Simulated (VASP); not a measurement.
VASP runs on InBi (space group P4/nmm) share one base input (PBEsol GGA, plane waves, VASP's PBE PAW potentials (set 64)) and change the settings named in each case.

### POSCAR
```
InBi
1
    4.8479620000     0.0000000000     0.0000000000
    0.0000000000     4.8479620000     0.0000000000
    0.0000000000     0.0000000000     5.1554350000
In Bi
2 2
Direct
  0.5000000000   0.5000000000   0.0000000000
  0.0000000000   0.0000000000   0.0000000000
  0.5000000000   0.0000000000   0.3600100000
  0.0000000000   0.5000000000   0.6399900000
```

### INCAR
```
# general
SYSTEM  = InBi
PREC    = Accurate
ENCUT   = 300
LREAL   = .FALSE.
LASPH   = .TRUE.

# electronic loop
EDIFF   = 1E-6
NELM    = 100
ALGO    = Normal
LMAXMIX = 4

# smearing
ISMEAR  = 0
SIGMA   = 0.272

# functional
GGA     = PS

# ions
ISIF    = 2

# output
LWAVE   = .FALSE.
LCHARG  = .FALSE.
```

### KPOINTS
```
Automatic
0
gamma
5 5 5
```

POTCAR, in this order: In_d Bi_d (PBE.64 set). Program: vasp_std.

```
change                                                                                                                                      E(σ→0) (eV/atom)  pressure (GPa)  largest force (eV/Å)  −TS (eV)
------------------------------------------------------------------------------------------------------------------------------------------  ----------------  --------------  --------------------  --------
base run                                                                                                                                             -3.6532           -0.28                 0.420   -0.0347
GGA removed, POTCAR In_d Bi_d (LDA.64 set)                                                                                                           -3.8970           -1.67                 0.263   -0.0350
GGA_COMPAT = .FALSE., LNONCOLLINEAR = .TRUE., LSORBIT = .TRUE., MAGMOM = 0.0 0.0 0.0 0.0 0.0 0.0 0.0 0.0 0.0 0.0 0.0 0.0, program vasp_ncl           -4.0750            0.31                 0.358   -0.0257
KPOINTS 7×7×6 Γ-centred mesh                                                                                                                         -3.6439           -0.33                 0.386   -0.0374
```
 Energies of different potentials or functionals have different zeros.  Unless said otherwise, spin-orbit coupling is left out, though it shifts the bands of the heavy elements here. At 300 eV the pressure can carry a Pulay error.

Left out are runs that ran out of time, are held back, or changed the cell or the kind of run, fixed moments of cells without a moment, rows past the twelfth, gaps on odd meshes, pressures of charged cells and columns that move by less than the noise.

The structure comes from a computed database's InBi entry (P4/nmm); how it stands against other phases isn't given here. The cell was not relaxed at this level, forces remain on its atoms, its lattice was scaled by up to 2.5 %.
